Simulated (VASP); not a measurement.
OSZICAR of a VASP run on Ni3Si (L1_2):

OSZICAR:
```
       N       E                     dE             d eps       ncg     rms          rms(c)
DAV:   1     0.197303478879E+03    0.19730E+03   -0.15342E+04  1478   0.214E+03
DAV:   2    -0.194402680882E+02   -0.21674E+03   -0.20916E+03  1470   0.375E+02
DAV:   3    -0.303131719091E+02   -0.10873E+02   -0.10471E+02  1580   0.112E+02
DAV:   4    -0.305631645147E+02   -0.24999E+00   -0.24750E+00  1701   0.148E+01
DAV:   5    -0.305720885517E+02   -0.89240E-02   -0.89211E-02  1765   0.272E+00    0.225E+01
DAV:   6    -0.296464175684E+02    0.92567E+00   -0.59581E+01  1676   0.128E+02    0.161E+01
DAV:   7    -0.263430198255E+02    0.33034E+01   -0.16629E+01  1623   0.694E+01    0.480E+00
DAV:   8    -0.262671290622E+02    0.75891E-01   -0.69599E-01  1578   0.715E+00    0.153E+00
DAV:   9    -0.262479858000E+02    0.19143E-01   -0.33786E-02  2048   0.264E+00    0.582E-01
DAV:  10    -0.262453599698E+02    0.26258E-02   -0.35810E-03  1932   0.500E-01    0.224E-01
DAV:  11    -0.262449942277E+02    0.36574E-03   -0.63539E-04  2296   0.316E-01    0.552E-02
DAV:  12    -0.262449863889E+02    0.78388E-05   -0.95562E-05  1650   0.122E-01    0.152E-02
DAV:  13    -0.262449859334E+02    0.45551E-06   -0.60268E-06  1629   0.187E-02
   1 F= -.23753361E+02 E0= -.23753523E+02  d E =-.237534E+02
```

Problem. Which electronic solver shows in the log?

Solution. It is blocked Davidson (ALGO = Normal, or the opening steps of other solvers). The INCAR had ALGO = Normal.

Problem. How was spin treated?

Solution. Without spin polarisation: there is no mag entry.

Problem. Can the final energy be trusted as converged?

Solution. Self-consistency was reached. It stopped with EDIFF = 1E-6, NELM = 100, NSW = 40 and EDIFFG = -0.02 after 1 ionic step (PBEsol GGA, plane waves, VASP's PBE PAW potentials (set 64)).

The compound is Ni3Si in the L1_2 structure. This run relaxes it under an external pressure of 10 GPa (PSTRESS = 100), so F and E0 in the last line include the PV term and are enthalpies, while the energies of the electronic steps leave it out. The run is not spin-polarised, so no magnetic state was tried.
